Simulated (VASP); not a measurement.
```
SnO
1.0
    3.86779     0.00000     0.00000
    0.00000     3.79044     0.00000
    0.00000     0.00000     4.95159
Sn O
2 2
Direct
  0.50000   0.00000   0.76982
  0.00000   0.50000   0.23018
  0.50000   0.50000   0.00000
  0.00000   0.00000   0.00000
```

Calculation: PBE GGA, VASP's PBE PAW potentials (set 64) (plane waves; VASP). Numerical set-up: 600 eV cut-off, 6×6×4 Γ-centred mesh, Gaussian smearing of 0.050 eV, potentials Sn_d O.

Without a dispersion term in the relaxation, distances and binding between the weakly bound layers, chains or molecules are unreliable, and so is what depends on them.

**Question.** Which forces act on the atoms, in eV/Å?

**Answer.** 
```csv
atom,Fx,Fy,Fz
Sn1,0.000,0.000,-0.609
Sn2,0.000,0.000,0.609
O3,0.000,0.000,0.153
O4,0.000,0.000,-0.153
```

**Question.** Give the stress tensor in GPa (positive for a compressed cell).

**Answer.** 
```
2.83  0.00  0.00
0.00  4.30  0.00
0.00  0.00  3.27
```
The pressure is its mean diagonal, 3.47 GPa.

The compound is SnO in the litharge structure. This cell was strained or had an atom moved on purpose.
